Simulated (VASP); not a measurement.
An input for the unnamed code (written as the equivalent of a VASP run, and not itself run):

Unnamed-code input:
```yaml
crystal:
  lattice:
    - [3.9900000, 0.0000000, 0.0000000]
    - [0.0000000, 3.9900000, 0.0000000]
    - [0.0000000, 0.0000000, 3.9900000]
  atoms:
    - { symbol: Tl, position: [0.0000000, 0.0000000, 0.0000000] }
    - { symbol: Br, position: [0.5000000, 0.5000000, 0.5000000] }
kpoints:
  mp_grid: { grid: [6, 6, 6] }
hamiltonian:
  xc: r2scan
  pseudopotentials: { kind: paw }
scf:
  occupations: { method: gaussian, width: 0.05 }
  max_iter: 100
relax:
  max_steps: 60
  f_tol: 0.01
  cell: {}
output: { forces: true, stress: true, eigenvalues: true }
```

Problem. Translate this input to VASP (INCAR, KPOINTS, POSCAR, choice of POTCAR).

Solution. Several could match; the one computed here: 
File KPOINTS:
```
Regular mesh
0
Gamma
6 6 6
```

**INCAR**
```
SYSTEM = TlBr
PREC = Accurate; ENCUT = 520; LREAL = .False.
LASPH = .True.
EDIFF = 1E-6; NELM = 100; ALGO = Normal
LMAXMIX = 4; LMIXTAU = .True.
ISMEAR = 0; SIGMA = 0.05
METAGGA = R2SCAN
IBRION = 2; NSW = 60; ISIF = 3
EDIFFG = -0.01
LWAVE = .False.; LCHARG = .False.
```

### POSCAR
```
TlBr
1
    3.9900000000     0.0000000000     0.0000000000
    0.0000000000     3.9900000000     0.0000000000
    0.0000000000     0.0000000000     3.9900000000
Tl Br
1 1
Direct
  0.0000000000   0.0000000000   0.0000000000
  0.5000000000   0.5000000000   0.5000000000
```

POTCAR, in this order: Tl_d Br (PBE.64 set). Program: vasp_std.

The two are equivalent in intent, not identical: each code has its own PAW files, so the cut-off isn't converted (ENCUT is set for VASP's; basis.ecutwfc is left out, and the unnamed code then takes the one that its files recommend); the unnamed code stops its SCF on the density residual and VASP on the energy change (EDIFF).

The compound is TlBr in the CsCl type structure. This run relaxes it. Symmetry was kept, so distortions that lower it aren't found.
